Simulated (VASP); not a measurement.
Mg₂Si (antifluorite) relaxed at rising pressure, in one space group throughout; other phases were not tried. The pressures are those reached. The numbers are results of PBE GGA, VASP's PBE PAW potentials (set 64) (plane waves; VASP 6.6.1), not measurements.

```tsv
P (GPa)	V (Å³/atom)	k-mesh
-0.02	21.438	6×6×6
5.02	19.818	6×6×6
10.04	18.658	9×9×9
19.93	17.027	9×9×9
30.00	15.856	9×9×9
```

A change of mesh leaves a small step in the series.

Q: Fit an equation of state and predict the volume at 44.94 GPa.

A: Least squares on the third-order Birch-Murnaghan form, P = (3B0/2)(y⁷ − y⁵)[1 + (3/4)(B′ − 4)(y² − 1)] with y = (V0/V)^(1/3), gives V0 = 21.428 Å³/atom, B0 = 55 GPa and B′ = 3.9, and so 14.598 Å³/atom. The run gave 14.600 Å³/atom, +0.0 % from the fit.

Pressures at which the relaxation failed are left out.

The compound is Mg2Si in the antifluorite structure.
